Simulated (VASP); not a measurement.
# CsTeO3 (Pm-3m) in VASP: a series of runs

The runs below take CsTeO3 through single point, relaxation of cell and atoms, with PBEsol.

Program: VASP 6.6.1. These are calculated values, not measurements. Logs are shortened: lines on timing, memory, paths and dates and some standing lists are left out, and cuts for length are marked.

## 1. The cell of the first run

The structure is cubic, space group Pm-3m (No. 221). The conventional cell has a = 4.184 Å, b = 4.184 Å, c = 4.184 Å, α = 90.00°, β = 90.00°, γ = 90.00°. Cs (site symmetry m-3m) has 12 O at 2.96 Å and 8 Te at 3.62 Å within 3.9 Å. Te (site symmetry m-3m) has 6 O at 2.09 Å within 2.8 Å. Within 2.8 Å of O (site symmetry 4/mmm) lie 2 Te at 2.09 Å.

## 2. Single point, PBEsol

Input file INCAR:

```
SYSTEM = CsTeO3
PREC = Accurate
ENCUT = 520
EDIFF = 1E-6
ISMEAR = -1
SIGMA = 0.05
LREAL = .False.
LASPH = .True.
NELM = 80
ALGO = Normal
ISIF = 2
LWAVE = .False.
LCHARG = .False.
GGA = PS
NBANDS = 24
```

Input file KPOINTS:

```
Automatic mesh
0
Gamma
  5 5 5
  0 0 0
```

Input file POSCAR:

```
CsTeO3
1.0
    4.1838561585      0.0000000000      0.0000000000
    0.0000000000      4.1838561585      0.0000000000
    0.0000000000      0.0000000000      4.1838561585
Cs Te O
1 1 3
Direct
    0.0000000000      0.0000000000      0.0000000000
    0.5000000000      0.5000000000      0.5000000000
    0.5000000000      0.5000000000      0.0000000000
    0.0000000000      0.5000000000      0.5000000000
    0.5000000000      0.0000000000      0.5000000000
```

Potentials or basis: VASP PAW PBE potentials, release 64 (Cs_sv, Te, O).

The run is started by

```bash
$ cat potpaw_PBE.64/Cs_sv/POTCAR potpaw_PBE.64/Te/POTCAR potpaw_PBE.64/O/POTCAR > POTCAR
$ mpirun -np 1 vasp_std > vasp.out
```

OUTCAR:

```text
SYSTEM = CsTeO3
   PREC = Accurate
   ENCUT = 520
   EDIFF = 1E-6
   ISMEAR = -1
   LREAL = .False.
   LASPH = .True.
   NELM = 80
   ISIF = 2
   GGA = PS

 ion  position               nearest neighbor table
   1  0.000  0.000  0.000-
   2  0.500  0.500  0.500-   3 2.09   4 2.09   5 2.09   3 2.09   5 2.09   4 2.09
   3  0.500  0.500  0.000-   2 2.09   2 2.09
   4  0.000  0.500  0.500-   2 2.09   2 2.09
   5  0.500  0.000  0.500-   2 2.09   2 2.09

  LATTYP: Found a simple cubic cell.
 ALAT       =     4.1838561585

  Lattice vectors:

 A1 = (   4.1838561585,   0.0000000000,   0.0000000000)
 A2 = (   0.0000000000,   4.1838561585,   0.0000000000)
 A3 = (   0.0000000000,   0.0000000000,   4.1838561585)

Analysis of symmetry for initial positions (statically):
=====================================================================
 Subroutine PRICEL returns:
 Original cell was already a primitive cell.

 Routine SETGRP: Setting up the symmetry group for a
 simple cubic supercell.

 Subroutine GETGRP returns: Found 48 space group operations
 (whereof 48 operations were pure point group operations)
 out of a pool of 48 trial point group operations.

The static configuration has the point symmetry O_h .

Analysis of symmetry for dynamics (positions and initial velocities):
=====================================================================
 Subroutine PRICEL returns:
 Original cell was already a primitive cell.

 Routine SETGRP: Setting up the symmetry group for a
 simple cubic supercell.

 Subroutine GETGRP returns: Found 48 space group operations
 (whereof 48 operations were pure point group operations)
 out of a pool of 48 trial point group operations.

The dynamic configuration has the point symmetry O_h .

 Subroutine INISYM returns: Found 48 space group operations
 (whereof 48 operations are pure point group operations),
 and found     1 'primitive' translations

----------------------------------------------------------------------------------------

                                     Primitive cell

  volume of cell :      73.2369

  direct lattice vectors                    reciprocal lattice vectors
     4.183856159  0.000000000  0.000000000     0.239013953  0.000000000  0.000000000
     0.000000000  4.183856159  0.000000000     0.000000000  0.239013953  0.000000000
     0.000000000  0.000000000  4.183856159     0.000000000  0.000000000  0.239013953

  length of vectors
     4.183856159  4.183856159  4.183856159     0.239013953  0.239013953  0.239013953

  position of ions in fractional coordinates (direct lattice)
     0.000000000  0.000000000  0.000000000
     0.500000000  0.500000000  0.500000000
     0.500000000  0.500000000  0.000000000
     0.000000000  0.500000000  0.500000000
     0.500000000  0.000000000  0.500000000

  ion indices of the primitive-cell ions
   primitive index   ion index
                 1           1
                 2           2
                 3           3
                 4           4
                 5           5

----------------------------------------------------------------------------------------

 KPOINTS: Automatic mesh

Automatic generation of k-mesh.
 Grid dimensions read from file:
 generate k-points for:    5    5    5

 Generating k-lattice:

  Cartesian coordinates                     Fractional coordinates (reciprocal lattice)
     0.047802791  0.000000000  0.000000000     0.200000000  0.000000000  0.000000000
     0.000000000  0.047802791  0.000000000     0.000000000  0.200000000  0.000000000
     0.000000000  0.000000000  0.047802791     0.000000000  0.000000000  0.200000000

  Length of vectors
     0.047802791  0.047802791  0.047802791

  Shift w.r.t. Gamma in fractional coordinates (k-lattice)
     0.000000000  0.000000000  0.000000000

 Subroutine IBZKPT returns following result:
 ===========================================

 Found     10 irreducible k-points:

 Following reciprocal coordinates:
            Coordinates               Weight
  0.000000  0.000000  0.000000      1.000000
  0.200000  0.000000  0.000000      6.000000
  0.400000  0.000000  0.000000      6.000000
  0.200000  0.200000  0.000000     12.000000
  0.400000  0.200000  0.000000     24.000000
  0.400000  0.400000  0.000000     12.000000
  0.200000  0.200000  0.200000      8.000000
  0.400000  0.200000  0.200000     24.000000
  0.400000  0.400000  0.200000     24.000000
  0.400000  0.400000  0.400000      8.000000
   k-points           NKPTS =     10   k-points in BZ     NKDIM =     10   number of bands    NBANDS=     24
   number of dos      NEDOS =    301   number of ions     NIONS =      5
   total plane-waves  NPLWV =  32768
   dimension x,y,z NGX =    32 NGY =   32 NGZ =   32
   dimension x,y,z NGXF=    64 NGYF=   64 NGZF=   64
   ions per type =               1   1   3
   NGX,Y,Z   is equivalent  to a cutoff of  12.72, 12.72, 12.72 a.u.
   NGXF,Y,Z  is equivalent  to a cutoff of  25.43, 25.43, 25.43 a.u.
 SYSTEM =  CsTeO3
   PREC   = accura    normal or accurate (medium, high low for compatibility)
   ISTART =      0    job   : 0-new  1-cont  2-samecut
   ICHARG =      2    charge: 1-file 2-atom 10-const
   ISPIN  =      1    spin polarized calculation?
   LNONCOLLINEAR =      F non collinear calculations
   LSORBIT =      F    spin-orbit coupling
   LASPH  =      T    aspherical Exc in radial PAW
   ENCUT  =  520.0 eV  38.22 Ry    6.18 a.u.   7.78  7.78  7.78*2*pi/ulx,y,z
   NELM   =     80;   NELMIN=  2; NELMDL= -5     # of ELM steps
   EDIFF  = 0.1E-05   stopping-criterion for ELM
   LREAL  =      F    real-space projection
   EDIFFG = 0.1E-04   stopping-criterion for IOM
   NSW    =      0    number of steps for IOM
   IBRION =     -1    ionic relax: 0-MD 1-quasi-New 2-CG
   NFREE  =      0    steps in history (QN), initial steepest desc. (CG)
   ISIF   =      2    stress and relaxation
   ISYM   =      2    0-nonsym 1-usesym 2-fastsym
   POTIM  = 0.5000    time-step for ionic-motion
   TEBEG  =    0.0;   TEEND  =   0.0 temperature during run
   PSTRESS=    0.0 pullay stress
   NELECT =      33.0000    total number of electrons
   NUPDOWN=      -1.0000    fix difference up-down
   EMIN   =  10.00;   EMAX   =-10.00  energy-range for DOS
   EFERMI =   0.00;   METHOD = LEGACY
   ISMEAR =    -1;   SIGMA  =   0.05  broadening in eV -4-tet -1-fermi 0-gaus
   EFERMI_NEDOS =   21; number of points for ismear=-14 and -15
   IALGO  =     38    algorithm
   IMIX   =      4    mixing-type and parameters
     AMIX     =   0.40;   BMIX     =  1.00
     AMIX_MAG =   1.60;   BMIX_MAG =  1.00
  volume/ion in A,a.u.               =      14.65        98.85
  Fermi-wavevector in a.u.,A,eV,Ry     =   1.255074  2.371746 21.432050  1.575211
  Thomas-Fermi vector in A             =   2.388848
   LORBIT       =      0    0 simple, 1 ext, 2 COOP (PROOUT), +10 PAW based schemes
   GGA     = PS    functional components
   LHFCALC =     F    Hartree Fock is set to
   AEXX    =    0.0000 exact exchange contribution
   IVDW    =     0    specifies the selected vdW correction
   LEPSILON=     F    determine dielectric tensor
   LRPA    =     F    only Hartree local field effects (RPA)
 non-spin polarized calculation
  energy-cutoff  :      520.00
  volume of cell :       73.24
 maximum number of plane-waves:      1975
 NGX is ok and might be reduce to    32
   NGX = 15   NGY = 15   NGZ = 15

 number of electron      32.9999998 magnetization

 Free energy of the ion-electron system (eV)
  ---------------------------------------------------
  ext. energy  EPLUGINS =         0.00000000
  ---------------------------------------------------
  free energy    TOTEN  =       -25.74717269 eV

  energy without entropy =      -25.72589436  energy(sigma->0) =      -25.73653352

 E-fermi :   4.6037     XC(G=0): -11.1473

 val. band max:        4.5205910222   @ k =   0.4000   0.2000   0.0000
 cond. band min:       4.6262505094   @ k =   0.4000   0.2000   0.2000
 fundamental gap:      0.1056594872
 Fermi energy:         4.6036501129

 k-point     1 :       0.0000    0.0000    0.0000
  band No.  band energies     occupation
      1     -15.4433      2.00000
      2     -13.1880      2.00000
      3     -12.0296      2.00000
      4     -12.0296      2.00000
      5      -3.1573      2.00000
      6      -3.1573      2.00000
[... 16 lines left out ...]
     23      12.7440      0.00000
     24      13.2956      0.00000

 k-point     2 :       0.2000    0.0000    0.0000
  band No.  band energies     occupation
      1     -15.2339      2.00000
      2     -13.3056      2.00000
      3     -12.2610      2.00000
      4     -12.0234      2.00000
      5      -3.9726      2.00000
      6      -2.9807      2.00000
[... 16 lines left out ...]
     23      12.7677      0.00000
     24      13.6991      0.00000

 k-point     3 :       0.4000    0.0000    0.0000
  band No.  band energies     occupation
      1     -14.6482      2.00000
      2     -13.8593      2.00000
      3     -12.5008      2.00000
      4     -12.0129      2.00000
      5      -4.6872      2.00000
      6      -2.6000      2.00000
[... 16 lines left out ...]
     23      13.6360      0.00000
     24      15.1921      0.00000
[... 136 lines left out ...]
 k-point     9 :       0.4000    0.4000    0.2000
  band No.  band energies     occupation
      1     -13.9879      2.00000
      2     -13.4578      2.00000
      3     -12.8405      2.00000
      4     -12.6652      2.00000
      5      -7.4741      2.00000
      6      -1.9145      2.00000
[... 16 lines left out ...]
     23      14.3084      0.00000
     24      14.7776      0.00000

 k-point    10 :       0.4000    0.4000    0.4000
  band No.  band energies     occupation
      1     -13.8548      2.00000
      2     -13.1689      2.00000
      3     -12.8109      2.00000
      4     -12.8109      2.00000
      5      -8.5287      2.00000
      6      -2.2420      2.00000
[... 16 lines left out ...]
     23      14.3811      0.00000
     24      16.0186      0.00000

------------------------ aborting loop because EDIFF is reached ----------------------------------------

  FORCE on cell =-STRESS in cart. coord.  units (eV):
  Direction    XX          YY          ZZ          XY          YZ          ZX
  --------------------------------------------------------------------------------------
  -------------------------------------------------------------------------------------
  Total        0.8750261      0.8750261      0.8750261      0.0000000     -0.0000000      0.0000000
  in kB       19.1426200     19.1426200     19.1426200      0.0000000     -0.0000000      0.0000000
  external PRESSURE =      19.1426200 kB  Pullay stress =       0.0000000 kB

 VOLUME and BASIS-vectors are now :
 -----------------------------------------------------------------------------
  energy-cutoff  :      520.00
  volume of cell :       73.24
      direct lattice vectors                 reciprocal lattice vectors
     4.183856159  0.000000000  0.000000000     0.239013953  0.000000000  0.000000000
     0.000000000  4.183856159  0.000000000     0.000000000  0.239013953  0.000000000
     0.000000000  0.000000000  4.183856159     0.000000000  0.000000000  0.239013953

 POSITION                                       TOTAL-FORCE (eV/Angst)
 -----------------------------------------------------------------------------------
      0.00000      0.00000      0.00000         0.000000      0.000000      0.000000
      2.09193      2.09193      2.09193         0.000000      0.000000      0.000000
      2.09193      2.09193      0.00000         0.000000      0.000000      0.000000
      0.00000      2.09193      2.09193         0.000000      0.000000      0.000000
      2.09193      0.00000      2.09193         0.000000      0.000000      0.000000
 -----------------------------------------------------------------------------------
    total drift:                                0.000000     -0.000000     -0.000000

  FREE ENERGIE OF THE ION-ELECTRON SYSTEM (eV)
  ---------------------------------------------------
  free  energy   TOTEN  =       -25.7471726877 eV

  energy  without entropy=      -25.7258943621  energy(sigma->0) =      -25.73653352
```

Run time: 29 s. Hardware: 1 thread of Intel Xeon Platinum 8259CL at 2.50GHz (Skylake/Cascade Lake), shared host; peak memory 0.18 GiB.

What came out:

- Free energy: -25.7472 eV
- Pressure: 1.9 GPa

Caveat: the PAW data sets were made with another functional, which shifts forces and pressure a little; spin-orbit coupling is left out, which moves the levels of the heavy elements; an odd number of electrons without spin polarisation forces a metal; a magnetic or distorted state may lie lower.

[end of part 1 of 2]
